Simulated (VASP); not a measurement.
These are PBE GGA, VASP's PBE PAW potentials (set 64) (plane waves; VASP) values and carry that method's errors.

VASP input:

POSCAR:
```
MnAs
1
    1.9072440000    -3.1406900000     0.0000000000
    1.9072440000     3.1406900000     0.0000000000
    0.0000000000     0.0000000000     5.7573900000
Mn As
2 2
Direct
  0.0000000000   0.0000000000   0.5000000000
  0.0000000000   0.0000000000   0.0000000000
  0.3333330000   0.6666670000   0.2500000000
  0.6932610000   0.3599270000   0.7500000000
```

INCAR:
```
! general
SYSTEM  = MnAs
PREC    = Accurate
ENCUT   = 400
LREAL   = .False.
LASPH   = .True.

! electronic loop
EDIFF   = 1E-6
NELM    = 100
ALGO    = Normal
LMAXMIX = 4

! smearing
ISMEAR  = -5

! functional
GGA     = PE

! spin
ISPIN   = 2
MAGMOM  = 2*3.6 2*0.0

! ions
ISIF    = 2

! output
LWAVE   = .False.
LCHARG  = .False.
LORBIT  = 10
```

File KPOINTS:
```
Automatic mesh
0
Gamma
9 9 5
0 0 0
```

POTCAR, in this order: Mn_pv As (PBE.64 set). Program: vasp_std.

The resulting files:

File OSZICAR:
```
       N       E                     dE             d eps       ncg     rms          rms(c)
DAV:   1     0.290461548435E+03    0.29046E+03   -0.17416E+04 14448   0.122E+03
DAV:   2    -0.131019663440E+02   -0.30356E+03   -0.29119E+03 13004   0.365E+02
DAV:   3    -0.304713058342E+02   -0.17369E+02   -0.16901E+02 14730   0.933E+01
DAV:   4    -0.308587744035E+02   -0.38747E+00   -0.38494E+00 14086   0.132E+01
DAV:   5    -0.308637271806E+02   -0.49528E-02   -0.49421E-02 14414   0.177E+00    0.170E+01
DAV:   6    -0.317870497197E+02   -0.92332E+00   -0.37020E+01 13440   0.615E+01    0.222E+01
DAV:   7    -0.279997649970E+02    0.37873E+01   -0.15983E+01 13266   0.438E+01    0.568E+00
DAV:   8    -0.281348818111E+02   -0.13512E+00   -0.10450E+00 13578   0.581E+00    0.306E+00
DAV:   9    -0.281336281672E+02    0.12536E-02   -0.20051E-01 13876   0.381E+00    0.143E+00
DAV:  10    -0.281386922292E+02   -0.50641E-02   -0.28122E-02 13464   0.117E+00    0.812E-01
DAV:  11    -0.281404955828E+02   -0.18034E-02   -0.93151E-03 13920   0.855E-01    0.235E-01
DAV:  12    -0.281404422882E+02    0.53295E-04   -0.11949E-03 15076   0.268E-01    0.651E-02
DAV:  13    -0.281403539292E+02    0.88359E-04   -0.85066E-05 13424   0.600E-02    0.216E-02
DAV:  14    -0.281403557949E+02   -0.18657E-05   -0.19515E-05 13986   0.293E-02    0.975E-03
DAV:  15    -0.281403487560E+02    0.70389E-05   -0.19761E-06  9868   0.122E-02    0.405E-03
DAV:  16    -0.281403489463E+02   -0.19033E-06   -0.46996E-07  6916   0.395E-03
   1 F= -.28140349E+02 E0= -.28140349E+02  d E =0.000000E+00  mag=     6.3754
```

**OUTCAR**
```
------------------------ aborting loop because EDIFF is reached ----------------------------------------
  FORCE on cell =-STRESS in cart. coord.  units (eV):
  Direction    XX          YY          ZZ          XY          YZ          ZX
  --------------------------------------------------------------------------------------
  Total       -2.5172976     -0.6072454     -2.8696323      0.3440056      0.0000000      0.0000000
  in kB      -58.4733762    -14.1054785    -66.6576288      7.9907779      0.0000000      0.0000000
  external PRESSURE =     -46.4121612 kB  Pullay stress =       0.0000000 kB
  volume of cell :       68.97
      direct lattice vectors                 reciprocal lattice vectors
     1.907244000 -3.140690000  0.000000000     0.262158381 -0.159200685  0.000000000
     1.907244000  3.140690000  0.000000000     0.262158381  0.159200685  0.000000000
     0.000000000  0.000000000  5.757390000     0.000000000  0.000000000  0.173689814
 POSITION                                       TOTAL-FORCE (eV/Angst)
 -----------------------------------------------------------------------------------
      0.00000      0.00000      2.87870         0.251270      0.029308     -0.036844
      0.00000      0.00000      0.00000         0.251270      0.029308      0.036844
      1.90724      1.04690      1.43935         0.054510     -0.212697      0.000000
      2.00869     -1.04690      4.31804        -0.557050      0.154082      0.000000
 -----------------------------------------------------------------------------------
    total drift:                               -0.000055     -0.000004     -0.000000
  FREE ENERGIE OF THE ION-ELECTRON SYSTEM (eV)
  ---------------------------------------------------
  free  energy   TOTEN  =       -28.1403489463 eV

  energy  without entropy=      -28.1403489463  energy(sigma->0) =      -28.14034895

 total charge

# of ion       s       p       d       tot
------------------------------------------
    1        0.276   6.233   5.046  11.555
    2        0.276   6.233   5.046  11.555
    3        1.229   1.503   0.047   2.779
    4        1.229   1.505   0.047   2.781
--------------------------------------------------
tot          3.011  15.474  10.185  28.670

 magnetization (x)

# of ion       s       p       d       tot
------------------------------------------
    1        0.037   0.024   3.190   3.251
    2        0.037   0.024   3.190   3.251
    3        0.011  -0.147   0.008  -0.128
    4        0.011  -0.147   0.008  -0.129
--------------------------------------------------
tot          0.097  -0.246   6.395   6.246
```
(Selected blocks of OUTCAR.)

### OUTCAR
```
 val. band max:        6.7607879926   @ k =   0.3333   0.0000   0.4000

 cond. band min:       6.5929559261   @ k =   0.3333  -0.4444   0.0000


 Fermi energy:         6.6219313454

 spin component 1

 k-point     1 :       0.0000    0.0000    0.0000
  band No.  band energies     occupation
      1     -43.3531      1.00000
      2     -43.3449      1.00000
      3     -43.3315      1.00000
      4     -43.3228      1.00000
      5     -43.1477      1.00000
      6     -43.0640      1.00000
      7      -6.4151      1.00000
      8      -3.9800      1.00000
      9       0.2443      1.00000
     10       2.4679      1.00000
     11       2.6014      1.00000
     12       3.2224      1.00000
     13       3.6641      1.00000
     14       3.7644      1.00000
     15       3.8498      1.00000
     16       3.9714      1.00000
     17       4.7306      1.00000
     18       4.7571      1.00000
     19       6.0439      1.00000
     20       7.0346     -0.09814
     21       7.4695      0.00000
     22       8.0502      0.00000
     23       9.2432      0.00000
     24       9.5636      0.00000
     25      10.4835      0.00000
     26      11.5152      0.00000

 k-point     2 :       0.1111    0.0000    0.0000
  band No.  band energies     occupation
      1     -43.3536      1.00000
      2     -43.3454      1.00000
      3     -43.3317      1.00000
      4     -43.3231      1.00000
      5     -43.1478      1.00000
      6     -43.0636      1.00000
      7      -6.2730      1.00000
      8      -3.9494      1.00000
      9       0.4160      1.00000
     10       2.4648      1.00000
     11       2.5854      1.00000
     12       3.1972      1.00000
     13       3.5493      1.00000
     14       3.7136      1.00000
     15       3.7557      1.00000
     16       4.0009      1.00000
     17       4.6884      1.00000
     18       4.7354      1.00000
     19       6.0171      1.00000
     20       6.3775      0.95627
...
```

The moments were started parallel, and other spin orders were not tried in this run. For a metal the tetrahedron method with Blöchl corrections gives inexact stress and forces.

The compound is MnAs in the NiAs type structure. The cell was not relaxed at this level, atoms are displaced from their ideal sites. The run is one of a series of settings (ISMEAR = -5, SIGMA removed against the base run), some of them coarse on purpose.
